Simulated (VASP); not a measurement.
The cell holds one HfS2 (1T layered) monolayer, with vacuum along c. Ionisation potential and electron affinity count from the cell's own band edges, surface states included.

```yaml
crystal:
  lattice:
    - [3.59070, 0.00000, 0.00000]
    - [-1.79535, 3.10964, 0.00000]
    - [0.00000, 0.00000, 19.08647]
  atoms:
    - { symbol: S, position: [0.66667, 0.33333, 0.42435] }
    - { symbol: S, position: [0.33333, 0.66667, 0.57565] }
    - { symbol: Hf, position: [0.00000, 0.00000, 0.50000] }
```

Calculation: PBEsol GGA, VASP's PBE PAW potentials (set 64) (plane waves; VASP). Run with 400 eV cut-off, 12×12×1 Γ-centred mesh, Gaussian smearing of 0.050 eV, potentials S Hf_pv.

Unless said otherwise, spin-orbit coupling is left out, though it shifts the bands of the heavy elements here. No dispersion correction is added, so the van der Waals binding between layers is largely missed and the energy to cut one from the bulk comes out too low.

Question: Predict its energy to cut it from the bulk, per area, ionisation potential, electron affinity, band gap (on the k-mesh).

Answer: 
```json
{
 "energy_to_cut_it_from_the_bulk_per_area": "3.1 meV/Å²",
 "ionisation_potential": "6.29 eV",
 "electron_affinity": "5.18 eV",
 "band gap (on the k-mesh)": "1.11 eV"
}
```

The cell is a sheet with vacuum, built from HfS2 (1T layered).
